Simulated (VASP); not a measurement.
# SnCl2 (P-3m1) in VASP: single point with r2SCAN

Aim: the single point of SnCl2 with r2SCAN.

Program: VASP 6.6.1. These are calculated values, not measurements. Logs are shortened: lines on timing, memory, paths and dates and some standing lists are left out, and cuts for length are marked.

**1. The cell of the first run**

The structure is trigonal, space group P-3m1 (No. 164). Conventional cell: a = 4.230 Å, b = 4.230 Å, c = 5.734 Å, α = 90.00°, β = 90.00°, γ = 120.00°. Within 3.8 Å of Sn (site symmetry -3m) lie 6 Cl at 2.86 Å. Cl (site symmetry 3m) has 3 Sn at 2.86 Å and 6 Cl at 3.68 to 3.85 Å within 3.9 Å.

**2. Single point, r2SCAN**

Contents of POSCAR:

```
SnCl2
1.0
    4.2302743190      0.0000000000      0.0000000000
   -2.1151371595      3.6635250252      0.0000000000
    0.0000000000      0.0000000000      5.7342731527
Sn Cl
1 2
Direct
    0.0000000000      0.0000000000      0.0000000000
    0.3333333333      0.6666666667      0.2595520302
    0.6666666667      0.3333333333      0.7404479698
```

Contents of INCAR.step1:

```
SYSTEM = SnCl2
ALGO     = Normal         ! electronic algorithm
EDIFF    = 1E-5           ! SCF threshold, eV
ENCUT    = 550            ! plane-wave cutoff, eV
GGA      = PE             ! functional
GGA_COMPAT= .FALSE.      
ISMEAR   = 0              ! smearing method
LASPH    = .TRUE.         ! aspherical terms in the spheres
LCHARG   = .FALSE.        ! write CHGCAR
LREAL    = .FALSE.        ! projectors in reciprocal space
LWAVE    = .TRUE.         ! write WAVECAR
NBANDS   = 21             ! bands
NELM     = 120            ! most SCF steps
PREC     = Accurate       ! precision mode
SIGMA    = 0.01           ! smearing width, eV
```

Contents of INCAR.step2:

```
SYSTEM = SnCl2
ALGO     = Normal         ! electronic algorithm
EDIFF    = 1E-6           ! SCF threshold, eV
ENCUT    = 550            ! plane-wave cutoff, eV
GGA_COMPAT= .FALSE.      
ISIF     = 2              ! what is computed and relaxed
ISMEAR   = 0              ! smearing method
ISTART   = 1            
LASPH    = .TRUE.         ! aspherical terms in the spheres
LCHARG   = .FALSE.        ! write CHGCAR
LMIXTAU  = .TRUE.       
LREAL    = .FALSE.        ! projectors in reciprocal space
LWAVE    = .FALSE.        ! write WAVECAR
METAGGA  = R2SCAN         ! meta-GGA
NBANDS   = 21             ! bands
NELM     = 120            ! most SCF steps
PREC     = Accurate       ! precision mode
SIGMA    = 0.01           ! smearing width, eV
```

Contents of KPOINTS:

```
k-points
0
G
  6 6 4
  0 0 0
```

Potentials or basis: VASP PAW PBE potentials, release 64 (Sn_d, Cl).

Run with:

```
> cat potpaw_PBE.64/Sn_d/POTCAR potpaw_PBE.64/Cl/POTCAR > POTCAR
> cp INCAR.step1 INCAR
> mpirun -np 1 vasp_std > vasp.out
> cp INCAR.step2 INCAR
> mpirun -np 1 vasp_std > vasp.out
```

OUTCAR:

```text
SYSTEM = SnCl2
   EDIFF = 1E-6
   ENCUT = 550
   ISIF = 2
   ISMEAR = 0
   ISTART = 1
   LASPH = .TRUE.
   LREAL = .FALSE.
   METAGGA = R2SCAN
   NELM = 120
   PREC = Accurate

 ion  position               nearest neighbor table
   1  0.000  0.000  0.000-   2 2.86   3 2.86   2 2.86   3 2.86   3 2.86   2 2.86
   2  0.333  0.667  0.260-   1 2.86   1 2.86   1 2.86
   3  0.667  0.333  0.740-   1 2.86   1 2.86   1 2.86

  LATTYP: Found a hexagonal cell.
 ALAT       =     4.2302743190
 C/A-ratio  =     1.3555322233

  Lattice vectors:

 A1 = (   4.2302743190,   0.0000000000,   0.0000000000)
 A2 = (  -2.1151371595,   3.6635250252,   0.0000000000)
 A3 = (   0.0000000000,   0.0000000000,   5.7342731527)

Analysis of symmetry for initial positions (statically):
=====================================================================
 Subroutine PRICEL returns:
 Original cell was already a primitive cell.

 Routine SETGRP: Setting up the symmetry group for a
 hexagonal supercell.

 Subroutine GETGRP returns: Found 12 space group operations
 (whereof 12 operations were pure point group operations)
 out of a pool of 24 trial point group operations.

The static configuration has the point symmetry D_3d.

Analysis of symmetry for dynamics (positions and initial velocities):
=====================================================================
 Subroutine PRICEL returns:
 Original cell was already a primitive cell.

 Routine SETGRP: Setting up the symmetry group for a
 hexagonal supercell.

 Subroutine GETGRP returns: Found 12 space group operations
 (whereof 12 operations were pure point group operations)
 out of a pool of 24 trial point group operations.

The dynamic configuration has the point symmetry D_3d.

 Subroutine INISYM returns: Found 12 space group operations
 (whereof 12 operations are pure point group operations),
 and found     1 'primitive' translations

----------------------------------------------------------------------------------------

                                     Primitive cell

  volume of cell :      88.8681

  direct lattice vectors                    reciprocal lattice vectors
     4.230274319  0.000000000  0.000000000     0.236391289  0.136480574  0.000000000
[... 81 lines left out ...]
   ISPIN  =      1    spin polarized calculation?
   LNONCOLLINEAR =      F non collinear calculations
   LSORBIT =      F    spin-orbit coupling
   LASPH  =      T    aspherical Exc in radial PAW
   ENCUT  =  550.0 eV  40.42 Ry    6.36 a.u.   8.09  8.09 10.97*2*pi/ulx,y,z
   NELM   =    120;   NELMIN=  2; NELMDL=  0     # of ELM steps
   EDIFF  = 0.1E-05   stopping-criterion for ELM
   LREAL  =      F    real-space projection
   EDIFFG = 0.1E-04   stopping-criterion for IOM
   NSW    =      0    number of steps for IOM
   IBRION =     -1    ionic relax: 0-MD 1-quasi-New 2-CG
   NFREE  =      0    steps in history (QN), initial steepest desc. (CG)
   ISIF   =      2    stress and relaxation
   ISYM   =      2    0-nonsym 1-usesym 2-fastsym
   POTIM  = 0.5000    time-step for ionic-motion
   TEBEG  =    0.0;   TEEND  =   0.0 temperature during run
   PSTRESS=    0.0 pullay stress
   NELECT =      28.0000    total number of electrons
   NUPDOWN=      -1.0000    fix difference up-down
   EMIN   =  10.00;   EMAX   =-10.00  energy-range for DOS
   EFERMI =   0.00;   METHOD = LEGACY
   ISMEAR =     0;   SIGMA  =   0.01  broadening in eV -4-tet -1-fermi 0-gaus
   EFERMI_NEDOS =   21; number of points for ismear=-14 and -15
   IALGO  =     38    algorithm
   IMIX   =      4    mixing-type and parameters
     AMIX     =   0.40;   BMIX     =  1.00
     AMIX_MAG =   1.60;   BMIX_MAG =  1.00
  volume/ion in A,a.u.               =      29.62       199.90
  Fermi-wavevector in a.u.,A,eV,Ry     =   1.113984  2.105124 16.884280  1.240960
  Thomas-Fermi vector in A             =   2.250574
   LORBIT       =      0    0 simple, 1 ext, 2 COOP (PROOUT), +10 PAW based schemes
   METAGGA = R2SCAN    functional components
   LHFCALC =     F    Hartree Fock is set to
   AEXX    =    0.0000 exact exchange contribution
   IVDW    =     0    specifies the selected vdW correction
   LEPSILON=     F    determine dielectric tensor
   LRPA    =     F    only Hartree local field effects (RPA)
 non-spin polarized calculation
 Gauss-broadening in eV      SIGMA  =   0.01
  energy-cutoff  :      550.00
  volume of cell :       88.87
 maximum number of plane-waves:      2614
   NGX = 17   NGY = 17   NGZ = 21

 number of electron      28.0000008 magnetization

 Free energy of the ion-electron system (eV)
  ---------------------------------------------------
  ext. energy  EPLUGINS =         0.00000000
  ---------------------------------------------------
  free energy    TOTEN  =       -39.95669725 eV

  energy without entropy =      -39.95669725  energy(sigma->0) =      -39.95669725

 E-fermi :   2.0672     XC(G=0):  -8.8072

 val. band max:        1.9725560924   @ k =   0.3333   0.3333   0.5000
 cond. band min:       4.2728346768   @ k =   0.0000   0.0000   0.5000
 fundamental gap:      2.3002785844
 Fermi energy:         2.0671641811

 k-point     1 :       0.0000    0.0000    0.0000
  band No.  band energies     occupation
      1     -19.4928      2.00000
      2     -19.4845      2.00000
      3     -19.4845      2.00000
      4     -19.4753      2.00000
      5     -19.4753      2.00000
      6     -13.5569      2.00000
[... 565 lines left out ...]
     20      11.1279      0.00000
     21      12.3032      0.00000

------------------------ aborting loop because EDIFF is reached ----------------------------------------

  FORCE on cell =-STRESS in cart. coord.  units (eV):
  Direction    XX          YY          ZZ          XY          YZ          ZX
  --------------------------------------------------------------------------------------
  -------------------------------------------------------------------------------------
  Total        0.3799043      0.3799043      0.3493434      0.0000000      0.0000000      0.0000000
  in kB        6.8491819      6.8491819      6.2982082      0.0000000      0.0000000      0.0000000
  external PRESSURE =       6.6655240 kB  Pullay stress =       0.0000000 kB

 VOLUME and BASIS-vectors are now :
 -----------------------------------------------------------------------------
  energy-cutoff  :      550.00
  volume of cell :       88.87
      direct lattice vectors                 reciprocal lattice vectors
     4.230274319  0.000000000  0.000000000     0.236391289  0.136480574  0.000000000
    -2.115137160  3.663525025  0.000000000     0.000000000  0.272961149  0.000000000
     0.000000000  0.000000000  5.734273153     0.000000000  0.000000000  0.174390018

 POSITION                                       TOTAL-FORCE (eV/Angst)
 -----------------------------------------------------------------------------------
      0.00000      0.00000      0.00000        -0.000000      0.000000     -0.000000
     -0.00000      2.44235      1.48834         0.000000      0.000000     -0.009614
      2.11514      1.22118      4.24593        -0.000000      0.000000      0.009614
 -----------------------------------------------------------------------------------
    total drift:                               -0.000000     -0.000000      0.000000

  FREE ENERGIE OF THE ION-ELECTRON SYSTEM (eV)
  ---------------------------------------------------
  free  energy   TOTEN  =       -39.9566972535 eV

  energy  without entropy=      -39.9566972535  energy(sigma->0) =      -39.95669725
```

OUTCAR.step1:

```text
SYSTEM = SnCl2
   EDIFF = 1E-5
   ENCUT = 550
   GGA = PE
   ISMEAR = 0
[... 799 lines left out ...]
      0.00000      0.00000      0.00000        -0.000000      0.000000     -0.000000
     -0.00000      2.44235      1.48834         0.000000      0.000000      0.038789
      2.11514      1.22118      4.24593         0.000000      0.000000     -0.038789
 -----------------------------------------------------------------------------------
    total drift:                               -0.000000     -0.000000      0.000000

  FREE ENERGIE OF THE ION-ELECTRON SYSTEM (eV)
  ---------------------------------------------------
  free  energy   TOTEN  =       -10.3957145331 eV

  energy  without entropy=      -10.3957145331  energy(sigma->0) =      -10.39571453
```

Wall time 2.3 min (1 thread of Intel Xeon 8481C, shared host); peak memory 0.24 GiB.

What came out:

| Item | Value |
| --- | --- |
| Free energy | -39.9567 eV |
| Pressure | 0.7 GPa |
| Largest force | 0.010 eV/Å |
| Band gap on the k mesh | 2.30 eV (least direct gap 2.79 eV) |

Forces on the atoms (eV/Å):
```
Sn   0.000  0.000  0.000
Cl   0.000  0.000 -0.010
Cl   0.000  0.000  0.010
```

Caveat: the PAW data sets were made with another functional, which shifts forces and pressure a little; spin-orbit coupling is left out, which moves the levels of the heavy elements. A k mesh can miss the band edges.
